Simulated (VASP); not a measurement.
These are PBEsol GGA, VASP's PBE PAW potentials (set 64) (plane waves; VASP) values and carry that method's errors.

VASP input:

### INCAR
```
SYSTEM = Sn
PREC = Accurate
ENCUT = 400
EDIFF = 1E-6
NELM = 100
ALGO = Normal
LREAL = .FALSE.
LASPH = .TRUE.
ISMEAR = 0
SIGMA = 0.05
GGA = PS
LMAXMIX = 4
LWAVE = .TRUE.
LCHARG = .FALSE.
LORBIT = 11
ISIF = 2
```

File KPOINTS_OPT:
```
k-points along high-symmetry lines
15
Line-mode
Reciprocal
  0.000000   0.000000   0.000000 ! GAMMA
  0.500000   0.500000   0.000000 ! S

  0.000000   0.000000   0.000000 ! GAMMA
  0.000000   0.000000   0.500000 ! Z

  0.000000   0.000000   0.000000 ! GAMMA
  0.500000   0.000000   0.000000 ! X

  0.000000   0.000000   0.000000 ! GAMMA
  0.000000   0.500000   0.000000 ! Y

  0.000000   0.000000   0.000000 ! GAMMA
  0.500000   0.000000   0.500000 ! U

  0.000000   0.000000   0.000000 ! GAMMA
  0.000000   0.500000   0.500000 ! T

  0.500000   0.500000   0.000000 ! S
  0.500000   0.500000   0.500000 ! R

  0.000000   0.000000   0.500000 ! Z
  0.500000   0.500000   0.500000 ! R
```

KPOINTS:
```
Automatic mesh
0
Gamma
 4 5 5
0 0 0
```

**POSCAR**
```
Sn
1
    6.3091116917     0.0000000000     0.0000000000
    0.0000000000     4.7147002298     0.0000000000
    0.0000000000     0.0000000000     4.6916323210
Sn
4
Direct
  0.9996390049   1.0000000000   0.0000000000
  0.2503609951   1.0000000000   0.5000000000
  0.4996390049   0.5000000000   0.5000000000
  0.7503609951   0.5000000000   0.0000000000
```

POTCAR, in this order: Sn_d (PBE.64 set). Program: vasp_std.

Output of the run:

**OUTCAR**
```
 ion  position               nearest neighbor table
   1  1.000  0.000  0.000-   2 2.83   2 2.83   4 2.83   4 2.83
   2  0.250  0.000  0.500-   1 2.83   1 2.83   3 2.83   3 2.83
   3  0.500  0.500  0.500-   4 2.83   4 2.83   2 2.83   2 2.83
   4  0.750  0.500  0.000-   3 2.83   3 2.83   1 2.83   1 2.83
  LATTYP: Found a simple orthorhombic cell.
 ALAT       =     4.6916323210
 B/A-ratio  =     1.0049168194
 C/A-ratio  =     1.3447583400
 Subroutine PRICEL returns following result:
  LATTYP: Found a body centered orthorhombic cell.
 ALAT       =     4.6916323210
 B/A-ratio  =     1.0049168194
 C/A-ratio  =     1.3447583400
 Subroutine GETGRP returns: Found  8 space group operations
The static configuration has the point symmetry C_2v.
 The point group associated with its full space group is D_2h.
The dynamic configuration has the point symmetry C_2v.
 Subroutine INISYM returns: Found  8 space group operations
 Subroutine IBZKPT returns following result:
 Found     27 irreducible k-points:

 Following reciprocal coordinates:
            Coordinates               Weight
  0.000000  0.000000  0.000000      1.000000
  0.250000  0.000000  0.000000      2.000000
  0.500000  0.000000  0.000000      1.000000
  0.000000  0.200000  0.000000      2.000000
  0.250000  0.200000  0.000000      4.000000
  0.500000  0.200000  0.000000      2.000000
  0.000000  0.400000  0.000000      2.000000
  0.250000  0.400000  0.000000      4.000000
  0.500000  0.400000  0.000000      2.000000
  0.000000  0.000000  0.200000      2.000000
  0.250000  0.000000  0.200000      4.000000
  0.500000  0.000000  0.200000      2.000000
  0.000000  0.200000  0.200000      4.000000
  0.250000  0.200000  0.200000      8.000000
  0.500000  0.200000  0.200000      4.000000
  0.000000  0.400000  0.200000      4.000000
  0.250000  0.400000  0.200000      8.000000
  0.500000  0.400000  0.200000      4.000000
  0.000000  0.000000  0.400000      2.000000
  0.250000  0.000000  0.400000      4.000000
  0.500000  0.000000  0.400000      2.000000
  0.000000  0.200000  0.400000      4.000000
  0.250000  0.200000  0.400000      8.000000
  0.500000  0.200000  0.400000      4.000000
  0.000000  0.400000  0.400000      4.000000
  0.250000  0.400000  0.400000      8.000000
  0.500000  0.400000  0.400000      4.000000
   k-points           NKPTS =     27   k-points in BZ     NKDIM =     27   number of bands    NBANDS=     33
   number of dos      NEDOS =    301   number of ions     NIONS =      4
   total plane-waves  NPLWV =  43008
   dimension x,y,z NGX =    42 NGY =   32 NGZ =   32
   dimension x,y,z NGXF=    84 NGYF=   64 NGZF=   64
   ions per type =               4
   PREC   = accura    normal or accurate (medium, high low for compatibility)
   ISTART =      0    job   : 0-new  1-cont  2-samecut
   ICHARG =      2    charge: 1-file 2-atom 10-const
   ISPIN  =      1    spin polarized calculation?
   LNONCOLLINEAR =      F non collinear calculations
   LSORBIT =      F    spin-orbit coupling
   INIWAV =      1    electr: 0-lowe 1-rand  2-diag
   ENCUT  =  400.0 eV  29.40 Ry    5.42 a.u.  10.29  7.69  7.65*2*pi/ulx,y,z
   NELM   =    100;   NELMIN=  2; NELMDL= -5     # of ELM steps
   EDIFF  = 0.1E-05   stopping-criterion for ELM
   LREAL  =      F    real-space projection
   NLSPLINE    = F    spline interpolate recip. space projectors
   LMAXMIX     =    4 max onsite mixed and CHGCAR
   VOSKOWN=      0    Vosko Wilk Nusair interpolation
   EDIFFG = 0.1E-04   stopping-criterion for IOM
   NSW    =      0    number of steps for IOM
   NBLOCK =      1;   KBLOCK =      1    inner block; outer block
   IBRION =     -1    ionic relax: 0-MD 1-quasi-New 2-CG
...
```

**OSZICAR**
```
       N       E                     dE             d eps       ncg     rms          rms(c)
DAV:   1     0.504574324519E+03    0.50457E+03   -0.25312E+04  1790   0.209E+03
DAV:   2     0.474606054651E+02   -0.45711E+03   -0.45346E+03  1791   0.530E+02
DAV:   3    -0.145715970575E+02   -0.62032E+02   -0.61419E+02  2132   0.190E+02
DAV:   4    -0.169946203940E+02   -0.24230E+01   -0.24208E+01  1972   0.439E+01
DAV:   5    -0.170756797698E+02   -0.81059E-01   -0.81054E-01  2691   0.759E+00    0.447E+00
DAV:   6    -0.169389067929E+02    0.13677E+00   -0.89730E-02  2299   0.337E+00    0.258E+00
DAV:   7    -0.168708775782E+02    0.68029E-01   -0.13063E-01  1933   0.325E+00    0.241E-01
DAV:   8    -0.168731243645E+02   -0.22468E-02   -0.17544E-02  1986   0.147E+00    0.895E-02
DAV:   9    -0.168736627025E+02   -0.53834E-03   -0.95518E-04  2553   0.223E-01    0.347E-02
DAV:  10    -0.168736768383E+02   -0.14136E-04   -0.56891E-05  2241   0.461E-02    0.741E-03
DAV:  11    -0.168736807822E+02   -0.39439E-05   -0.62330E-06  1668   0.143E-02    0.198E-03
DAV:  12    -0.168736811272E+02   -0.34501E-06   -0.78857E-07  1310   0.560E-03
   1 F= -.16873681E+02 E0= -.16873676E+02  d E =-.961284E-05
       N       E                     dE             ncg
       N       E                     dE             ncg
       N       E                     dE             ncg
       N       E                     dE             ncg
       N       E                     dE             ncg
```

**OUTCAR**
```
------------------------ aborting loop because EDIFF is reached ----------------------------------------
  FORCE on cell =-STRESS in cart. coord.  units (eV):
  Direction    XX          YY          ZZ          XY          YZ          ZX
  --------------------------------------------------------------------------------------
  Total        0.5391256     -0.3479875     -0.0691254      0.0000000      0.0000000      0.0000000
  in kB        6.1894814     -3.9951024     -0.7936000      0.0000000      0.0000000      0.0000000
  external PRESSURE =       0.4669263 kB  Pullay stress =       0.0000000 kB
  volume of cell :      139.56
      direct lattice vectors                 reciprocal lattice vectors
     6.309111692  0.000000000  0.000000000     0.158500919  0.000000000  0.000000000
     0.000000000  4.714700230  0.000000000     0.000000000  0.212102562  0.000000000
     0.000000000  0.000000000  4.691632321     0.000000000  0.000000000  0.213145432
 POSITION                                       TOTAL-FORCE (eV/Angst)
 -----------------------------------------------------------------------------------
      6.30683      0.00000      0.00000        -0.007928     -0.000000     -0.000000
      1.57956      0.00000      2.34582         0.007928     -0.000000      0.000000
      3.15228      2.35735      2.34582        -0.007928     -0.000000     -0.000000
      4.73411      2.35735      0.00000         0.007928      0.000000      0.000000
 -----------------------------------------------------------------------------------
    total drift:                                0.000000      0.000000      0.000000
  FREE ENERGIE OF THE ION-ELECTRON SYSTEM (eV)
  ---------------------------------------------------
  free  energy   TOTEN  =       -16.8736811272 eV

  energy  without entropy=      -16.8736715144  energy(sigma->0) =      -16.87367632

 total charge

# of ion       s       p       d       tot
------------------------------------------
    1        1.165   1.191   9.968  12.324
    2        1.165   1.191   9.968  12.324
    3        1.165   1.191   9.968  12.324
    4        1.165   1.191   9.968  12.324
--------------------------------------------------
tot          4.661   4.762  39.871  49.294
```
(Selected blocks of OUTCAR.)

File OUTCAR:
```
 val. band max:        5.2678044305   @ k =   0.0000   0.0000   0.0000

 cond. band min:       5.4867202279   @ k =   0.5000   0.0000   0.4000


 Fermi energy:         5.3701904487

 k-point     1 :       0.0000    0.0000    0.0000
  band No.  band energies     occupation
      1     -16.3193      2.00000
      2     -16.3153      2.00000
      3     -16.2898      2.00000
      4     -16.2780      2.00000
      5     -16.2722      2.00000
      6     -16.2233      2.00000
      7     -16.2222      2.00000
      8     -16.1849      2.00000
      9     -16.1837      2.00000
     10     -16.0637      2.00000
     11     -16.0627      2.00000
     12     -16.0135      2.00000
     13     -16.0101      2.00000
     14     -15.9453      2.00000
     15     -15.9391      2.00000
     16     -15.9381      2.00000
     17     -15.9092      2.00000
     18     -15.9059      2.00000
     19     -15.8776      2.00000
     20     -15.8736      2.00000
     21      -5.2124      2.00000
     22      -2.0759      2.00000
     23      -2.0527      2.00000
     24       2.6716      2.00000
     25       2.7144      2.00000
     26       4.4192      2.00000
     27       5.2394      1.99978
     28       5.2678      1.99622
     29       5.5765      0.00000
     30       5.8184      0.00000
     31       5.8774      0.00000
     32       7.2871      0.00000
     33       7.4888      0.00000

 k-point     2 :       0.2500    0.0000    0.0000
  band No.  band energies     occupation
      1     -16.3139      2.00000
      2     -16.3097      2.00000
      3     -16.2898      2.00000
      4     -16.2848      2.00000
      5     -16.2793      2.00000
      6     -16.2413      2.00000
      7     -16.2100      2.00000
      8     -16.2004      2.00000
      9     -16.1234      2.00000
     10     -16.1128      2.00000
     11     -16.0803      2.00000
     12     -16.0037      2.00000
     13     -15.9723      2.00000
     14     -15.9526      2.00000
     15     -15.9346      2.00000
...
```

Unless said otherwise, spin-orbit coupling is left out, though it shifts the bands of the heavy elements here.

The compound is Sn in a distorted form of the diamond structure (that of grey tin, stable below 13 °C). The cell is orthorhombic: its longest axis is 1.345 times its shortest, where the cubic diamond structure has √2, so these are not the bands of unstrained grey tin. The band edges printed above come from the coarse 4 × 5 × 5 mesh and seem to leave a gap; with the k-points along the high-symmetry lines included, the cell is a metal at this level.
